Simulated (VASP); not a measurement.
Wanted: the native input for a VASP 6.6.1 run.

* Task: single point
* Functional: r2SCAN
* Potentials or basis: VASP PAW PBE potentials, release 64 (K_sv, Br, Cd)
* Cutoff: 520 eV
* k mesh: 3 × 3 × 3
* Occupations: fermi-dirac, width 0.05 eV
* Spin: no spin polarisation
* Dipole correction: no
* Further INCAR settings: ALGO = Normal; EDIFF = 1e-07; NBANDS = 47

Crystal: K2CdBr.

```
K Br Cd
1.0
    -6.51620    0.00000    0.00000
     0.00000   -4.33976    5.52686
     0.00000    4.33976    5.52686
K Br Cd
4 2 2
Direct
  0.75000 0.32130 0.01470
  0.25000 0.01470 0.32130
  0.75000 0.95470 0.68690
  0.25000 0.68690 0.95470
  0.75000 0.77190 0.22810
  0.25000 0.22810 0.77190
  0.00000 0.49070 0.49070
  0.50000 0.49070 0.49070
```

The cell was built by a generator and needn't be a form met in nature.

These files were run (other wordings do the same):

POSCAR

```
K2CdBr
1.0
   -6.5161970000      0.0000000000      0.0000000000
    0.0000000000     -4.3397590000      5.5268610000
    0.0000000000      4.3397590000      5.5268610000
K Br Cd
4 2 2
Direct
    0.7500000000      0.3213000000      0.0147000000
    0.2500000000      0.0147000000      0.3213000000
    0.7500000000      0.9547000000      0.6869000000
    0.2500000000      0.6869000000      0.9547000000
    0.7500000000      0.7719000000      0.2281000000
    0.2500000000      0.2281000000      0.7719000000
    0.0000000000      0.4907000000      0.4907000000
    0.5000000000      0.4907000000      0.4907000000
```

INCAR.step1

```
SYSTEM = K2CdBr
PREC = Accurate ; ENCUT = 520
ISMEAR = -1 ; SIGMA = 0.05
LREAL = .False. ; LASPH = .True.
NELM = 100 ; NBANDS = 47
GGA = PE ; ALGO = Normal
EDIFF = 1E-4 ; LWAVE = .True.
LCHARG = .False.
```

INCAR.step2

```
SYSTEM = K2CdBr
PREC = Accurate ; ENCUT = 520
EDIFF = 1E-7 ; ISMEAR = -1
SIGMA = 0.05 ; LREAL = .False.
LASPH = .True. ; NELM = 100
ALGO = Normal ; ISIF = 2
LWAVE = .False. ; LCHARG = .False.
METAGGA = R2SCAN ; LMIXTAU = .True.
NBANDS = 47 ; ISTART = 1
```

KPOINTS

```
regular mesh
0
Gamma
  3 3 3
  0 0 0
```

Potentials or basis: VASP PAW PBE potentials, release 64 (K_sv, Br, Cd).

The run is started by

```console
$ cat potpaw_PBE.64/K_sv/POTCAR potpaw_PBE.64/Br/POTCAR potpaw_PBE.64/Cd/POTCAR > POTCAR
$ cp INCAR.step1 INCAR
$ mpirun -np 1 vasp_std > vasp.out
$ cp INCAR.step2 INCAR
$ mpirun -np 1 vasp_std > vasp.out
```

It gave:

```
Pressure               : 0.4 GPa
Largest force          : 2.388 eV/Å
Band gap on the k mesh : none (metal or under the smearing width)
```

Caveat: the PAW data sets were made with another functional, which shifts forces and pressure a little.

Wall time 8 min on 1 thread of AMD EPYC 7R13 Processor (Zen 3), on a shared host, peak memory 0.43 GiB.
